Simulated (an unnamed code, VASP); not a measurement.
# Ge2H (Ge(100) slab, H on both faces): VASP beside the unnamed code

Aim: how closely do two programs agree when they are given the same cell, functional and k mesh? The cell is taken from a series of runs on this material, whose earlier steps may have relaxed, scaled, displaced or heated it; both programs get it as it stands.

Main program and level: unnamed code; plane waves, with VASP 6.6.1 beside it; revPBE.

### 1. Starting point

The cell holds 108 atoms: 72 Ge and 36 H. Its edges and angles: a = 12.002 Å, b = 12.002 Å, c = 23.668 Å, α = 90.0°, β = 90.0°, γ = 90.0°. It derives from Ge (diamond-structure). As first built, before any earlier steps moved the atoms or strained the cell (in the runner's words): diamond-structure Ge (a = 5.658 A), (100) slab of 8 atomic planes, 3 x 3 surface cells, H on the broken bonds of both faces; displaced by a Gaussian of 0.02 A. Vacuum lies along c.

### 2. VASP: single point, revPBE

A single point takes one fixed geometry, so differences don't come from the geometry; what else differs is listed under the comparison.

Lines of VASP's logs that name or quote its potential files are left out.

File INCAR:

```
SYSTEM = Ge2H
PREC = Accurate
ENCUT = 410
EDIFF = 1E-06
NELM = 120
ISMEAR = -1
SIGMA = 0.025
LREAL = Auto
ALGO = Normal
GGA = RE
NBANDS = 608
LORBIT = 11
LWAVE = .FALSE.
LCHARG = .FALSE.
ISIF = 2
LASPH = .TRUE.
GGA_COMPAT = .FALSE.
EFERMI = MIDGAP
NCORE = 2
```

File POSCAR:

```
Ge2H
1.0
   12.0024300000      0.0000000000      0.0000000000
    0.0000000000     12.0024300000      0.0000000000
    0.0000000000      0.0000000000     23.6681900000
Ge H
72 36
Direct
    0.1692100000      0.1267300000      0.2905500000
    0.0022800000      0.1629600000      0.3469200000
    0.0021000000      0.3297200000      0.4083400000
    0.1687100000      0.9938800000      0.4696500000
    0.1686700000      0.1602300000      0.5307000000
    0.0020500000      0.1538600000      0.5916700000
    0.0019000000      0.9868700000      0.6528800000
    0.1686000000      0.0198000000      0.7095400000
    0.1688000000      0.4600800000      0.2905400000
    0.0019200000      0.4963000000      0.3469200000
    0.0020000000      0.6630500000      0.4083600000
    0.1685600000      0.3272000000      0.4696500000
    0.1688600000      0.4935600000      0.5306900000
    0.0022600000      0.4872100000      0.5916600000
    0.0021600000      0.3202000000      0.6528700000
    0.1689200000      0.3531500000      0.7094900000
    0.1691300000      0.7933400000      0.2906200000
    0.0021700000      0.8296400000      0.3469400000
    0.0022500000      0.9964000000      0.4083600000
    0.1685100000      0.6605400000      0.4696500000
    0.1686600000      0.8269000000      0.5307000000
    0.0020500000      0.8205500000      0.5916700000
    0.0023000000      0.6535300000      0.6528600000
    0.1690200000      0.6864400000      0.7095400000
    0.5022600000      0.1919600000      0.2905300000
    0.3358200000      0.1582700000      0.3475600000
    0.3354700000      0.3247400000      0.4088200000
    0.5022300000      0.9886500000      0.4698700000
    0.5020800000      0.1557400000      0.5308500000
    0.3352200000      0.1519200000      0.5917300000
[... 72 atom lines left out ...]
    0.8362300000      0.3057400000      0.7703600000
    0.8341700000      0.4813800000      0.7162800000
    0.8386800000      0.6652700000      0.2839700000
    0.8340500000      0.8407600000      0.2296800000
    0.8344000000      0.8148000000      0.7161500000
    0.8362000000      0.6392500000      0.7703300000
```

File KPOINTS:

```
Automatic mesh
0
Gamma
1 1 1
0 0 0
```

The projector-augmented-wave data sets are Ge_d and H (PBE family, release 64).

On the command line:

```console
$ mpirun -np 8 vasp_gam
```

Numbers of over 12 decimals in the logs are rounded to 6 here.

Log:

```text
[banner, memory and clock lines left out]
running    8 mpi-ranks, on    1 nodes
[...]
|                                                                             |
|               ----> ADVICE to this user running VASP <----                  |
|                                                                             |
|     You enforced a specific xc type in the INCAR file but a different       |
|     [... a line on the potential file left out ...]
|     I HOPE YOU KNOW WHAT YOU ARE DOING!                                     |
|                                                                             |

 LDA part: xc-table for (Slater+PW92), standard interpolation
 POSCAR, INCAR and KPOINTS ok, starting setup
[...]
entering main loop
       N       E                     dE             d eps       ncg     rms          rms(c)
DAV:   2     0.410017860975E+04   -0.14320E+05   -0.13984E+05  1448   0.895E+02
DAV:   3     0.169622047137E+03   -0.39306E+04   -0.37484E+04  1576   0.270E+02
DAV:   4    -0.385258982572E+03   -0.55488E+03   -0.53759E+03  1456   0.111E+02
DAV:   5    -0.419146922368E+03   -0.33888E+02   -0.33479E+02  1376   0.295E+01    0.287E+01
[...]
DAV:  23    -0.409904827306E+03   -0.80463E-05   -0.37425E-06  1104   0.838E-03    0.706E-04
DAV:  24    -0.409904828959E+03   -0.16528E-05   -0.65455E-07   792   0.461E-03    0.627E-04
DAV:  25    -0.409904829507E+03   -0.54823E-06   -0.32283E-07   784   0.336E-03
   1 F= -.40990483E+03 E0= -.40990483E+03  d E =-.505791E-10
```

Hardware: 8 MPI ranks of AMD EPYC 9R45 (Zen 5), shared host.

OUTCAR, selected parts (step 2):

```text
  FREE ENERGIE OF THE ION-ELECTRON SYSTEM (eV)
  ---------------------------------------------------
  free  energy   TOTEN  =      -409.9048295073 eV

  energy  without entropy=     -409.9048295072  energy(sigma->0) =     -409.90482951
```

### 3. The unnamed code: single point, revPBE

The unnamed code runs on its default PAW (the set named soft_2) files.

The same cell, functional, mesh and smearing now go to the unnamed code, which takes its cutoff from its data sets.

File input.yaml:

```yaml
crystal:
  lattice:
    - [12.00243, 0.0, 0.0]
    - [0.0, 12.00243, 0.0]
    - [0.0, 0.0, 23.66819]
  atoms:
    - { symbol: Ge, position: [0.16921, 0.12673, 0.29055] }
    - { symbol: Ge, position: [0.00228, 0.16296, 0.34692] }
    - { symbol: Ge, position: [0.0021, 0.32972, 0.40834] }
    - { symbol: Ge, position: [0.16871, 0.99388, 0.46965] }
    - { symbol: Ge, position: [0.16867, 0.16023, 0.5307] }
    - { symbol: Ge, position: [0.00205, 0.15386, 0.59167] }
    - { symbol: Ge, position: [0.0019, 0.98687, 0.65288] }
    - { symbol: Ge, position: [0.1686, 0.0198, 0.70954] }
    - { symbol: Ge, position: [0.1688, 0.46008, 0.29054] }
    - { symbol: Ge, position: [0.00192, 0.4963, 0.34692] }
    - { symbol: Ge, position: [0.002, 0.66305, 0.40836] }
    - { symbol: Ge, position: [0.16856, 0.3272, 0.46965] }
    - { symbol: Ge, position: [0.16886, 0.49356, 0.53069] }
    - { symbol: Ge, position: [0.00226, 0.48721, 0.59166] }
    - { symbol: Ge, position: [0.00216, 0.3202, 0.65287] }
    - { symbol: Ge, position: [0.16892, 0.35315, 0.70949] }
    - { symbol: Ge, position: [0.16913, 0.79334, 0.29062] }
    - { symbol: Ge, position: [0.00217, 0.82964, 0.34694] }
    - { symbol: Ge, position: [0.00225, 0.9964, 0.40836] }
    - { symbol: Ge, position: [0.16851, 0.66054, 0.46965] }
    - { symbol: Ge, position: [0.16866, 0.8269, 0.5307] }
    - { symbol: Ge, position: [0.00205, 0.82055, 0.59167] }
    - { symbol: Ge, position: [0.0023, 0.65353, 0.65286] }
    - { symbol: Ge, position: [0.16902, 0.68644, 0.70954] }
    - { symbol: Ge, position: [0.50226, 0.19196, 0.29053] }
    - { symbol: Ge, position: [0.33582, 0.15827, 0.34756] }
    - { symbol: Ge, position: [0.33547, 0.32474, 0.40882] }
    - { symbol: Ge, position: [0.50223, 0.98865, 0.46987] }
    - { symbol: Ge, position: [0.50208, 0.15574, 0.53085] }
    - { symbol: Ge, position: [0.33522, 0.15192, 0.59173] }
[... 72 atom lines left out ...]
    - { symbol: H, position: [0.83623, 0.30574, 0.77036] }
    - { symbol: H, position: [0.83417, 0.48138, 0.71628] }
    - { symbol: H, position: [0.83868, 0.66527, 0.28397] }
    - { symbol: H, position: [0.83405, 0.84076, 0.22968] }
    - { symbol: H, position: [0.8344, 0.8148, 0.71615] }
    - { symbol: H, position: [0.8362, 0.63925, 0.77033] }
kpoints:
  mp_grid: { grid: [1, 1, 1] }
hamiltonian:
  xc: revpbe
scf:
  occupations: { method: fermi_dirac, width: 0.025 }
output:
  forces: true
  populations: true
  dos:
    method: { smearing: { sigma: 0.08 } }
    de: 0.1
    projected:
      site_lists:
        Ge: [Ge]
        H: [H]
        slab: [0, 1, 2, 3, 4, 5, 6, 7, 8, 9, 10, 11, 12, 13, 14, 15, 16, 17, 18, 19, 20, 21, 22, 23, 24, 25, 26, 27, 28, 29, 30, 31, 32, 33, 34, 35, 36, 37, 38, 39, 40, 41, 42, 43, 44, 45, 46, 47, 48, 49, 50, 51, 52, 53, 54, 55, 56, 57, 58, 59, 60, 61, 62, 63, 64, 65, 66, 67, 68, 69, 70, 71]
        hydrogen: [72, 73, 74, 75, 76, 77, 78, 79, 80, 81, 82, 83, 84, 85, 86, 87, 88, 89, 90, 91, 92, 93, 94, 95, 96, 97, 98, 99, 100, 101, 102, 103, 104, 105, 106, 107]
  eigenvalues: true
  write_density: true
  write_potential: true
  volumetric_format: npy
```

On the command line:

```console
$ dft run input.yaml --threads 4 --pin off --max-ram 8192MiB --backend cpu --events-out ev --progress --plain --runs-dir out
```

Log:

```text
Engine: dft, aarch64-unknown-linux-gnu
Pseudopotentials: kind: paw
Pseudopotential: Ge, paw, valence charge 14, recommended cutoff 420 eV (normal), Ge.paw
Pseudopotential: H, paw, valence charge 1, recommended cutoff 420 eV (normal), H.paw
Functional definition: revPBE
  parameter kappa = 1.245
  parameter beta = 0.066725
  exchange = pbe_x(kappa = kappa, mu = beta*pi^2/3)
  correlation = pbe_c(beta = beta)
Crystal: 108 atoms, lattice volume = 3409.600 Å³
Basis set: ecut = 420 eV, 66647 PW (Γ), exchange–correlation on 162×162×320 points (8 copies of the dense FFT grid, shifted against one another)
Bands: 630, of which v1, the nominal top of the filled ones, is band 522 counted from 1 (521 counted from 0)
Symmetry: 1 space group operations
Space group: P1 (ITA 1), of the structure as read, at distance tolerance 1.5e-4 Å
k-points: 1
Non-local potential: Ge, projectors of the file, l = 0: 2, l = 1: 2, l = 2: 3, l = 3: 1
Non-local potential: H, projectors of the file, l = 0: 2, l = 1: 1
PAW form: soft (Blöchl's): semilocal exchange-correlation on the pseudo side does not see the compensation charge
PAW frozen core: Ge, regenerated for the run's functional, and the local potential with it (the file was generated under x = pbe(κ = 0.804, μ = 0.219515), c = pbe(β = 0.066725))
PAW one-centre angular grid: Ge, 590 points (default); XC on 64 Gauss nodes
PAW one-centre angular grid: H, 110 points (default); XC on 64 Gauss nodes
Initial density: superposition of atomic densities (neutral atoms: chi_scale 0, normalization atom), corrected by the library's trained network
Initial wavefunctions: pseudopotential atomic-orbital guess
Functional: x = revpbe(κ = 1.245, μ = 0.219515), c = pbe(β = 0.066725)
SCF iter   1: F=—  HF=-310088.826576 eV  |F-HF|=—  |Δ(HF+E_count)|=         —  Δρ=3.04e-3  dr2=2.88e-1  ethr=1.77e-3  ⟨swp⟩=6.0  Hψ=2297  notcnv=0  defer=22
preconditioner: auto → Resta (q_TF=auto, 2.240 Å⁻¹)  ε∞=1.9  [insulator: Δε(μ)=1.258 eV  Ē_g=21.874 eV  σ=0.025 eV  W_gap=1.00  n_scr=660 (ndim 8)  ℏωp=20.5 eV  f_vac=0.451  D(μ)=0.00/eV (n_scr^D=0)  ε∞_Penn≈1.9  vacuum switching on, ρ_ref=3.5e-2 e/Å³]
SCF iter   2: F=—  HF=-310088.762804 eV  |F-HF|=—  |Δ(HF+E_count)|=   6.38e-2  Δρ=1.54e-3  dr2=7.73e-2  ethr=2.76e-5  ⟨swp⟩=3.0  Hψ=1263  notcnv=0  defer=92
SCF iter   3: F=—  HF=-310088.771774 eV  |F-HF|=—  |Δ(HF+E_count)|=   8.97e-3  Δρ=6.81e-4  dr2=8.70e-2  ethr=7.40e-6  ⟨swp⟩=2.0  Hψ=663  notcnv=0  defer=92
SCF iter   4: F=—  HF=-310088.771030 eV  |F-HF|=—  |Δ(HF+E_count)|=   7.44e-4  Δρ=3.72e-4  dr2=5.67e-2  ethr=7.40e-6  ⟨swp⟩=2.0  Hψ=654  notcnv=0  defer=92
SCF iter   5: F=—  HF=-310088.765292 eV  |F-HF|=—  |Δ(HF+E_count)|=   5.74e-3  Δρ=1.51e-4  dr2=5.09e-3  ethr=5.43e-6  ⟨swp⟩=1.0  Hψ=725  notcnv=0  defer=92
SCF iter   6: F=—  HF=-310088.764851 eV  |F-HF|=—  |Δ(HF+E_count)|=   4.41e-4  Δρ=7.19e-5  dr2=2.97e-4  ethr=4.88e-7  ⟨swp⟩=2.0  Hψ=613  notcnv=0  defer=92
SCF iter   7: F=—  HF=-310088.764966 eV  |F-HF|=—  |Δ(HF+E_count)|=   1.15e-4  Δρ=2.46e-5  dr2=1.99e-5  ethr=2.84e-8  ⟨swp⟩=2.0  Hψ=700  notcnv=0  defer=92
SCF iter   8: F=—  HF=-310088.766007 eV  |F-HF|=—  |Δ(HF+E_count)|=   1.04e-3  Δρ=1.00e-5  dr2=3.57e-6  ethr=1.91e-9  ⟨swp⟩=2.0  Hψ=1024  notcnv=0  defer=92
SCF iter   9: F=—  HF=-310088.766012 eV  |F-HF|=—  |Δ(HF+E_count)|=   5.26e-6  Δρ=3.23e-6  dr2=2.50e-6  ethr=3.42e-10  ⟨swp⟩=3.0  Hψ=1222  notcnv=0  defer=92
SCF iter  10: F=—  HF=-310088.766012 eV  |F-HF|=—  |Δ(HF+E_count)|=   2.12e-7  Δρ=1.94e-6  dr2=2.89e-7  ethr=2.39e-10  ⟨swp⟩=2.0  Hψ=662  notcnv=0  defer=92
SCF iter  11: F=-310088.766012 eV  HF=-310088.766012 eV  |F-HF|=3.43e-9  |Δ(HF+E_count)|=   9.71e-8  Δρ=7.64e-7  dr2=2.89e-8  ethr=9.58e-12  ⟨swp⟩=16.0  Hψ=4472  notcnv=0
SCF 1 converged in 11 iterations: F = -310088.766012 eV  dr2 = 2.89e-8
  greatest PAW one-centre occupation: 0.998 electrons in one spin orbital (limit 2), on the Ge atom at site 64 (counted from 0), in its partial waves of l = 2
[...]
--- Löwdin populations: 108 sites ---
  site symbol       q [e]
     0     Ge     13.8028
     1     Ge     13.9905
     2     Ge     13.9744
     3     Ge     13.9799
     4     Ge     13.9815
     5     Ge     13.9735
     6     Ge     13.9930
     7     Ge     13.8019
     8     Ge     13.8028
     9     Ge     13.9905
    10     Ge     13.9744
    11     Ge     13.9799
    12     Ge     13.9815
    13     Ge     13.9735
    14     Ge     13.9930
    15     Ge     13.8020
    16     Ge     13.8028
    17     Ge     13.9905
    18     Ge     13.9744
    19     Ge     13.9799
    20     Ge     13.9815
    21     Ge     13.9735
    22     Ge     13.9930
    23     Ge     13.8019
[...]
100      H      1.0342
   101      H      1.0790
   102      H      1.0343
   103      H      1.0796
   104      H      1.0790
   105      H      1.0342
   106      H      1.0796
   107      H      1.0343
  spilling = 0.002355 (of n_electrons = 1044.000000)
```

Elapsed: 2 min, on 4 threads of Arm Neoverse V1, shared host.

### 4. Differences

Known differences besides the potentials themselves: the cutoff is 420 eV in the unnamed code and 410 eV in VASP (PREC = Accurate, projectors in real space); the unnamed code makes its cores anew for this functional, VASP keeps those of its PBE data sets. Total energies have different zeros and are not compared.

The two programs side by side:

```csv
quantity,unnamed code,VASP,difference
gap on the k mesh (eV),1.248,1.256,-0.007
```

The largest component of a force difference here is 36 meV/Å. A gap on the mesh is an upper bound, since the band edges may lie between its points. Where the cell holds vacuum, a pressure given here is an average over it and none of the material.

### 5. Outcome

```yaml
r_m_s_force_difference_single_point_revpbe: 15 meV/Å
```

**Reading.** The r.m.s. force difference is 15 meV/Å (single point, revPBE), beyond the 12 meV/Å picked in this series as the mark of a large difference. What causes the difference of the single point, revPBE pair stays open here. Such differences can come from data sets, numerical settings and the points named under the comparisons, not from the functional's error against experiment.

[Lines on the potential files, build, host, timing and source positions are cut from VASP's logs without a mark.]

[Logs are printed without paths, hosts, clocks, repeated set-up lines and the standing remarks that a program may print on its own settings, such as how far it seeks lower states.]

[Hosts, paths, dates, database ids (printed as entryN), source tags and the programs' standing remarks are cut or masked in the printed files.]

[VASP runs that did not converge can be left out without a line of their own.]
